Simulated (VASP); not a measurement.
# Mg2BeS3 (C2) in VASP: single point with PBEsol

Aim: the single point of Mg2BeS3 with PBEsol.

Program: VASP 6.6.1. These are calculated values, not measurements. Logs are shortened: lines on timing, memory, paths and dates and some standing lists are left out, and cuts for length are marked.

## (1) The cell of the first run

Symmetry: C2, No. 5, monoclinic system. Conventional cell: a = 5.882 Å, b = 3.826 Å, c = 8.663 Å, α = 90.00°, β = 94.97°, γ = 90.00°. Within 3.3 Å of Mg (site symmetry 1) lie 6 S at 2.50 to 2.71 Å and 1 Be at 3.06 Å. Within 2.9 Å of Be (site symmetry 2) lie 4 S at 2.17 to 2.18 Å. S (site symmetry 1) has 2 Be at 2.17 to 2.18 Å and 3 Mg at 2.50 to 2.71 Å within 2.9 Å. S (site symmetry 2) has 6 Mg at 2.51 to 2.63 Å within 3.3 Å.

## (2) Single point, PBEsol

The input, INCAR:

```
SYSTEM = Mg2BeS3
PREC = Accurate ; ENCUT = 520
EDIFF = 1E-7 ; ISMEAR = -1
SIGMA = 0.05 ; LREAL = .FALSE.
LASPH = .TRUE. ; NELM = 100
ALGO = Normal ; ISIF = 2
LWAVE = .FALSE. ; LCHARG = .TRUE.
GGA = PS ; LELF = .TRUE.
LVHAR = .TRUE. ; NBANDS = 21
```

The input, KPOINTS:

```
regular mesh
0
G
  6 6 2
  0 0 0
```

The input, POSCAR:

```
Mg2BeS3
1.0
    3.5008866638     -0.1877163695      0.1288482155
   -1.9126509243      3.3132784431     -0.0005662425
    0.3219708046      0.1875446905      8.6546206311
Mg Be S
2 1 3
Direct
    0.2663237691      0.6308108803      0.6640669856
    0.7168939872      0.3561204645      0.3144899374
   -0.0084063357      0.2131798054     -0.0107165307
    0.4568919277      0.6890933784      0.1377080953
    0.5262981606      0.2237978220      0.8408370753
   -0.0083988060      0.0000488555      0.4892761738
```

Potentials or basis: VASP PAW PBE potentials, release 64 (Mg, Be, S).

Launch:

```sh
$ cat potpaw_PBE.64/Mg/POTCAR potpaw_PBE.64/Be/POTCAR potpaw_PBE.64/S/POTCAR > POTCAR
$ mpirun -np 1 vasp_std > vasp.out
```

OUTCAR:

```text
SYSTEM = Mg2BeS3
   PREC = Accurate
   ENCUT = 520
   EDIFF = 1E-7
   ISMEAR = -1
   LREAL = .FALSE.
   LASPH = .TRUE.
   NELM = 100
   ISIF = 2
   GGA = PS

 ion  position               nearest neighbor table
   1  0.266  0.631  0.664-   5 2.50   6 2.51   5 2.55   6 2.59   6 2.63   5 2.71   2 3.55
   2  0.717  0.356  0.314-   4 2.50   6 2.51   4 2.55   6 2.59   6 2.63   4 2.71   1 3.55
   3  0.992  0.213  0.989-   4 2.17   5 2.17   4 2.18   5 2.18
   4  0.457  0.689  0.138-   3 2.17   3 2.18   2 2.50   2 2.55   2 2.71
   5  0.526  0.224  0.841-   3 2.17   3 2.18   1 2.50   1 2.55   1 2.71
   6  0.992  0.000  0.489-   1 2.51   2 2.51   2 2.59   1 2.59   2 2.63   1 2.63

  LATTYP: Found a triclinic cell.
 ALAT       =     3.5082825899
 B/A-ratio  =     1.0904790919
 C/A-ratio  =     2.8618862090
 COS(alpha) =     0.0000163711
 COS(beta)  =     0.4284261039
 COS(gamma) =     0.5452380344

  Lattice vectors:

 A1 = (   3.5008866638,  -0.1877163695,   0.1288482155)
 A2 = (   1.9126509243,  -3.3132784431,   0.0005662425)
 A3 = (   4.7671515987,   2.7503010136,  -8.3974904426)

Analysis of symmetry for initial positions (statically):
=====================================================================
 Subroutine PRICEL returns:
 Original cell was already a primitive cell.

 Routine SETGRP: Setting up the symmetry group for a
 triclinic supercell.

 Subroutine GETGRP returns: Found  1 space group operations
 (whereof  1 operations were pure point group operations)
 out of a pool of  2 trial point group operations.

The static configuration has the point symmetry C_1 .

Analysis of symmetry for dynamics (positions and initial velocities):
=====================================================================
 Subroutine PRICEL returns:
 Original cell was already a primitive cell.

 Routine SETGRP: Setting up the symmetry group for a
 triclinic supercell.

 Subroutine GETGRP returns: Found  1 space group operations
 (whereof  1 operations were pure point group operations)
 out of a pool of  2 trial point group operations.

The dynamic configuration has the point symmetry C_1 .

 Subroutine INISYM returns: Found  1 space group operations
 (whereof  1 operations are pure point group operations),
 and found     1 'primitive' translations

----------------------------------------------------------------------------------------

                                     Primitive cell

  volume of cell :      97.0979

  direct lattice vectors                    reciprocal lattice vectors
     3.500886664 -0.187716370  0.128848216     0.295323234  0.170478260 -0.014680915
    -1.912650924  3.313278443 -0.000566242     0.016980576  0.311616953 -0.007384420
     0.321970805  0.187544690  8.654620631    -0.004395601 -0.002517657  0.115763298

  length of vectors
     3.508282590  3.825708813  8.662637963     0.341312435  0.312166614  0.115874074

  position of ions in fractional coordinates (direct lattice)
     0.266323769  0.630810880  0.664066986
     0.716893987  0.356120465  0.314489937
     0.991593664  0.213179805  0.989283469
     0.456891928  0.689093378  0.137708095
     0.526298161  0.223797822  0.840837075
     0.991601194  0.000048855  0.489276174

  ion indices of the primitive-cell ions
   primitive index   ion index
                 1           1
                 2           2
                 3           3
                 4           4
                 5           5
                 6           6

----------------------------------------------------------------------------------------

 KPOINTS: regular mesh

Automatic generation of k-mesh.
 Grid dimensions read from file:
 generate k-points for:    6    6    2

 Generating k-lattice:

  Cartesian coordinates                     Fractional coordinates (reciprocal lattice)
     0.049220539  0.028413043 -0.002446819     0.166666667 -0.000000000  0.000000000
     0.002830096  0.051936159 -0.001230737    -0.000000000  0.166666667  0.000000000
    -0.002197800 -0.001258829  0.057881649     0.000000000 -0.000000000  0.500000000

  Length of vectors
     0.056885406  0.052027769  0.057937037

  Shift w.r.t. Gamma in fractional coordinates (k-lattice)
     0.000000000  0.000000000  0.000000000

 -----------------------------------------------------------------------------
|                                                                             |
|           W    W    AA    RRRRR   N    N  II  N    N   GGGG   !!!           |
|           W    W   A  A   R    R  NN   N  II  NN   N  G    G  !!!           |
|           W    W  A    A  R    R  N N  N  II  N N  N  G       !!!           |
|           W WW W  AAAAAA  RRRRR   N  N N  II  N  N N  G  GGG   !            |
|           WW  WW  A    A  R   R   N   NN  II  N   NN  G    G                |
|           W    W  A    A  R    R  N    N  II  N    N   GGGG   !!!           |
|                                                                             |
|     Your reciprocal lattice and k-lattice belong to different lattice       |
|     classes:                                                                |
|                                                                             |
|        The reciprocal lattice is base-centered monoclinic,                  |
|        whereas your k-lattice is triclinic.                                 |
|                                                                             |
|     Results are often still useful ...                                      |
|                                                                             |
 -----------------------------------------------------------------------------

 Subroutine IBZKPT returns following result:
 ===========================================

 Found     40 irreducible k-points:

 Following reciprocal coordinates:
            Coordinates               Weight
  0.000000  0.000000  0.000000      1.000000
  0.166667 -0.000000 -0.000000      2.000000
  0.333333 -0.000000  0.000000      2.000000
  0.500000  0.000000  0.000000      1.000000
 -0.000000  0.166667  0.000000      2.000000
 -0.166667  0.166667 -0.000000      2.000000
[... 16 lines left out ...]
  0.333333 -0.000000  0.500000      2.000000
  0.500000  0.000000  0.500000      1.000000
 [... further k-points ...]
   k-points           NKPTS =     40   k-points in BZ     NKDIM =     40   number of bands    NBANDS=     21
   number of dos      NEDOS =    301   number of ions     NIONS =      6
   total plane-waves  NPLWV =  50176
   dimension x,y,z NGX =    28 NGY =   28 NGZ =   64
   dimension x,y,z NGXF=    56 NGYF=   56 NGZF=  128
   ions per type =               2   1   3
   NGX,Y,Z   is equivalent  to a cutoff of  13.27, 12.17, 12.28 a.u.
   NGXF,Y,Z  is equivalent  to a cutoff of  26.54, 24.33, 24.56 a.u.
 SYSTEM =  Mg2BeS3
   PREC   = accura    normal or accurate (medium, high low for compatibility)
   ISTART =      0    job   : 0-new  1-cont  2-samecut
   ICHARG =      2    charge: 1-file 2-atom 10-const
   ISPIN  =      1    spin polarized calculation?
   LNONCOLLINEAR =      F non collinear calculations
   LSORBIT =      F    spin-orbit coupling
   LASPH  =      T    aspherical Exc in radial PAW
   ENCUT  =  520.0 eV  38.22 Ry    6.18 a.u.   6.52  7.11 16.11*2*pi/ulx,y,z
   NELM   =    100;   NELMIN=  2; NELMDL= -5     # of ELM steps
   EDIFF  = 0.1E-06   stopping-criterion for ELM
   LREAL  =      F    real-space projection
   EDIFFG = 0.1E-05   stopping-criterion for IOM
   NSW    =      0    number of steps for IOM
   IBRION =     -1    ionic relax: 0-MD 1-quasi-New 2-CG
   NFREE  =      0    steps in history (QN), initial steepest desc. (CG)
   ISIF   =      2    stress and relaxation
   ISYM   =      2    0-nonsym 1-usesym 2-fastsym
   POTIM  = 0.5000    time-step for ionic-motion
   TEBEG  =    0.0;   TEEND  =   0.0 temperature during run
   PSTRESS=    0.0 pullay stress
   NELECT =      24.0000    total number of electrons
   NUPDOWN=      -1.0000    fix difference up-down
   EMIN   =  10.00;   EMAX   =-10.00  energy-range for DOS
   EFERMI =   0.00;   METHOD = LEGACY
   ISMEAR =    -1;   SIGMA  =   0.05  broadening in eV -4-tet -1-fermi 0-gaus
   EFERMI_NEDOS =   21; number of points for ismear=-14 and -15
   IALGO  =     38    algorithm
   IMIX   =      4    mixing-type and parameters
     AMIX     =   0.40;   BMIX     =  1.00
     AMIX_MAG =   1.60;   BMIX_MAG =  1.00
  volume/ion in A,a.u.               =      16.18       109.21
  Fermi-wavevector in a.u.,A,eV,Ry     =   1.027406  1.941515 14.361796  1.055562
  Thomas-Fermi vector in A             =   2.161349
   LORBIT       =      0    0 simple, 1 ext, 2 COOP (PROOUT), +10 PAW based schemes
   GGA     = PS    functional components
   LHFCALC =     F    Hartree Fock is set to
   AEXX    =    0.0000 exact exchange contribution
   IVDW    =     0    specifies the selected vdW correction
   LEPSILON=     F    determine dielectric tensor
   LRPA    =     F    only Hartree local field effects (RPA)
 non-spin polarized calculation
  energy-cutoff  :      520.00
  volume of cell :       97.10
 maximum number of plane-waves:      2643
 NGX is ok and might be reduce to    28
   NGX = 13   NGY = 15   NGZ = 33

 number of electron      24.0000001 magnetization

 Free energy of the ion-electron system (eV)
  ---------------------------------------------------
  ext. energy  EPLUGINS =         0.00000000
  ---------------------------------------------------
  free energy    TOTEN  =       -27.84293183 eV

  energy without entropy =      -27.84293183  energy(sigma->0) =      -27.84293183

 E-fermi :   5.4083     XC(G=0):  -9.9637

 val. band max:        4.3143387600   @ k =   0.0000   0.0000   0.0000
 cond. band min:       6.6765073036   @ k =   0.5000   0.0000   0.0000
 fundamental gap:      2.3621685435
 Fermi energy:         5.4083012650

 k-point     1 :       0.0000    0.0000    0.0000
  band No.  band energies     occupation
      1      -9.1195      2.00000
      2      -8.1198      2.00000
      3      -7.8629      2.00000
      4      -0.0902      2.00000
      5      -0.0757      2.00000
      6       2.3856      2.00000
[... 550 lines left out ...]
      5      -0.3191      2.00000
      6      -0.1250      2.00000
[... 13 lines left out ...]
     20      12.8768      0.00000
     21      14.1374      0.00000

 [... further k-points ...]

------------------------ aborting loop because EDIFF is reached ----------------------------------------

  FORCE on cell =-STRESS in cart. coord.  units (eV):
  Direction    XX          YY          ZZ          XY          YZ          ZX
  --------------------------------------------------------------------------------------
  -------------------------------------------------------------------------------------
  Total       -0.0488636     -0.0583826     -0.0568643      0.0086808      0.0058136      0.0108720
  in kB       -0.8062801     -0.9633497     -0.9382965      0.1432384      0.0959278      0.1793955
  external PRESSURE =      -0.9026421 kB  Pullay stress =       0.0000000 kB

 VOLUME and BASIS-vectors are now :
 -----------------------------------------------------------------------------
  energy-cutoff  :      520.00
  volume of cell :       97.10
      direct lattice vectors                 reciprocal lattice vectors
     3.500886664 -0.187716370  0.128848216     0.295323234  0.170478260 -0.014680915
    -1.912650924  3.313278443 -0.000566242     0.016980576  0.311616953 -0.007384420
     0.321970805  0.187544690  8.654620631    -0.004395601 -0.002517657  0.115763298

 POSITION                                       TOTAL-FORCE (eV/Angst)
 -----------------------------------------------------------------------------------
     -0.06034      2.16460      5.78121         0.000099     -0.003498     -0.000649
      1.92989      1.10433      2.81396         0.002967     -0.001996      0.000916
      3.38224      0.70572      8.68952        -0.000781      0.001410     -0.000669
      0.32587      2.22322      1.25029        -0.002265      0.000672      0.019673
      1.68519      0.80040      7.34481         0.000555      0.002308     -0.019069
      3.62892     -0.09422      4.36227        -0.000575      0.001105     -0.000201
 -----------------------------------------------------------------------------------
    total drift:                                0.000066     -0.000062     -0.000191

  FREE ENERGIE OF THE ION-ELECTRON SYSTEM (eV)
  ---------------------------------------------------
  free  energy   TOTEN  =       -27.8429318316 eV

  energy  without entropy=      -27.8429318316  energy(sigma->0) =      -27.84293183
```

Wall time 47 s (1 thread of Intel Xeon Platinum 8488C (Sapphire Rapids), shared host); peak memory 0.26 GiB.

What came out:

```yaml
Free_energy: -27.8429 eV
Pressure: -0.1 GPa
Largest_force: 0.020 eV/Å
Band_gap_on_the_k_mesh: 2.36 eV (least direct gap 3.50 eV)
```

Forces in eV/Å, atoms in the order of the input:
```
Mg   0.000 -0.003 -0.001
Mg   0.003 -0.002  0.001
Be  -0.001  0.001 -0.001
S   -0.002  0.001  0.020
S    0.001  0.002 -0.019
S   -0.001  0.001  0.000
```

Caveat: the PAW data sets were made with another functional, which shifts forces and pressure a little. A k mesh can miss the band edges.
